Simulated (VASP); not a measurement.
Calculation: PBEsol GGA, VASP's PBE PAW potentials (set 64) (plane waves; VASP 6.6.1).

A VASP calculation is set up with these files.

**POSCAR**
```
ZnF2
1.0
  4.2752956556   0.0000000000   0.0000000000
  0.0000000000   4.2752956556   0.0000000000
  0.0000000000   0.0000000000   3.0310132644
Zn F
2 4
Cartesian
  0.0000000000   0.0000000000   0.0000000000
  2.1376478278   2.1376478278   1.5155066322
  1.3014302419   1.3014302419   0.0000000000
  3.4390780697   0.8362175859   1.5155066322
  0.8362175859   3.4390780697   1.5155066322
  2.9738654137   2.9738654137   0.0000000000
```

INCAR:
```
SYSTEM = ZnF2
PREC = Accurate; ENCUT = 620; LREAL = .False.
LASPH = .True.
EDIFF = 1E-6; NELM = 100; ALGO = Normal
LMAXMIX = 4
ISMEAR = 0; SIGMA = 0.05
GGA = PS
IBRION = 2; NSW = 40; ISIF = 3
EDIFFG = -0.02; PSTRESS = 450
LWAVE = .False.; LCHARG = .False.
```

### KPOINTS
```
Automatic mesh
0
Gamma
5 5 7
0 0 0
```

POTCAR, in this order: Zn F (PBE.64 set). Program: vasp_std.

Output of the run:

**OUTCAR**
```
 ion  position               nearest neighbor table
   1  0.000  0.000  0.000-   3 1.84   6 1.84   5 1.92   4 1.92   4 1.92   5 1.92
   2  0.500  0.500  0.500-   4 1.84   5 1.84   3 1.92   6 1.92   3 1.92   6 1.92
   3  0.304  0.304  0.000-   1 1.84   2 1.92   2 1.92
   4  0.804  0.196  0.500-   2 1.84   1 1.92   1 1.92
   5  0.196  0.804  0.500-   2 1.84   1 1.92   1 1.92
   6  0.696  0.696  0.000-   1 1.84   2 1.92   2 1.92
  LATTYP: Found a simple tetragonal cell.
 ALAT       =     4.2752956556
 C/A-ratio  =     0.7089599196
 Subroutine PRICEL returns:
 Original cell was already a primitive cell.
 Subroutine GETGRP returns: Found 16 space group operations
The static configuration has the point symmetry D_2h.
 The point group associated with its full space group is D_4h.
The dynamic configuration has the point symmetry D_2h.
 Subroutine INISYM returns: Found 16 space group operations
 Subroutine IBZKPT returns following result:
 Found     24 irreducible k-points:

 Following reciprocal coordinates:
            Coordinates               Weight
  0.000000  0.000000  0.000000      1.000000
  0.200000  0.000000  0.000000      4.000000
  0.400000  0.000000  0.000000      4.000000
...
```

**OSZICAR**
```
       N       E                     dE             d eps       ncg     rms          rms(c)
DAV:   1     0.648065222288E+03    0.64807E+03   -0.31337E+04  1552   0.278E+03
DAV:   2     0.426663330867E+02   -0.60540E+03   -0.58337E+03  1600   0.614E+02
DAV:   3    -0.237036544565E+02   -0.66370E+02   -0.65979E+02  1719   0.210E+02
DAV:   4    -0.251162011992E+02   -0.14125E+01   -0.14112E+01  1726   0.318E+01
DAV:   5    -0.251278527665E+02   -0.11652E-01   -0.11650E-01  1740   0.289E+00    0.231E+01
DAV:   6    -0.229906450571E+02    0.21372E+01   -0.60247E+00  2506   0.381E+01    0.151E+01
DAV:   7    -0.230524728062E+02   -0.61828E-01   -0.16327E+00  1572   0.978E+00    0.707E+00
DAV:   8    -0.230495265383E+02    0.29463E-02   -0.29031E-01  2290   0.118E+01    0.863E-01
DAV:   9    -0.230344109061E+02    0.15116E-01   -0.77463E-02  2389   0.949E+00    0.251E-01
DAV:  10    -0.230362753953E+02   -0.18645E-02   -0.18189E-02  1974   0.124E+00    0.157E-01
DAV:  11    -0.230358872531E+02    0.38814E-03   -0.16845E-03  2433   0.117E+00    0.323E-02
DAV:  12    -0.230359521186E+02   -0.64866E-04   -0.41638E-04  1642   0.171E-01    0.184E-02
DAV:  13    -0.230359482094E+02    0.39092E-05   -0.99895E-06  1757   0.761E-02    0.125E-02
DAV:  14    -0.230359464943E+02    0.17151E-05   -0.12177E-05  2192   0.417E-02    0.257E-03
DAV:  15    -0.230359462935E+02    0.20078E-06   -0.96955E-07  1017   0.355E-02
   1 F= -.74754991E+01 E0= -.74754991E+01  d E =-.747550E+01
```

File OUTCAR:
```
------------------------ aborting loop because EDIFF is reached ----------------------------------------
  FORCE on cell =-STRESS in cart. coord.  units (eV):
  Direction    XX          YY          ZZ          XY          YZ          ZX
  --------------------------------------------------------------------------------------
  Total       15.4947598     15.4947598     15.6068448      0.0000000      0.0000000      0.0000000
  in kB      448.1003537    448.1003537    451.3417923      0.0000000      0.0000000      0.0000000
  external PRESSURE =      -0.8191668 kB  Pullay stress =     450.0000000 kB
  volume of cell :       55.40
      direct lattice vectors                 reciprocal lattice vectors
     4.275295656  0.000000000  0.000000000     0.233901952  0.000000000  0.000000000
     0.000000000  4.275295656  0.000000000     0.000000000  0.233901952  0.000000000
     0.000000000  0.000000000  3.031013264     0.000000000  0.000000000  0.329922674
 POSITION                                       TOTAL-FORCE (eV/Angst)
 -----------------------------------------------------------------------------------
      0.00000      0.00000      0.00000         0.000000      0.000000      0.000000
      2.13765      2.13765      1.51551         0.000000      0.000000      0.000000
      1.30143      1.30143      0.00000        -0.009368     -0.009368      0.000000
      3.43908      0.83622      1.51551        -0.009368      0.009368      0.000000
      0.83622      3.43908      1.51551         0.009368     -0.009368      0.000000
      2.97387      2.97387      0.00000         0.009368      0.009368      0.000000
 -----------------------------------------------------------------------------------
    total drift:                               -0.000000      0.000000     -0.000000
  FREE ENERGIE OF THE ION-ELECTRON SYSTEM (eV)
  ---------------------------------------------------
  free  energy   TOTEN  =       -23.0359462935 eV

  energy  without entropy=      -23.0359462935  energy(sigma->0) =      -23.03594629
  enthalpy is  TOTEN    =        -7.4754990562 eV   P V=       15.5604472373

 reached required accuracy - stopping structural energy minimisation
```
(Selected blocks of OUTCAR.)

The compound is ZnF2 in the rutile structure. It was relaxed first under an external pressure of 45 GPa.
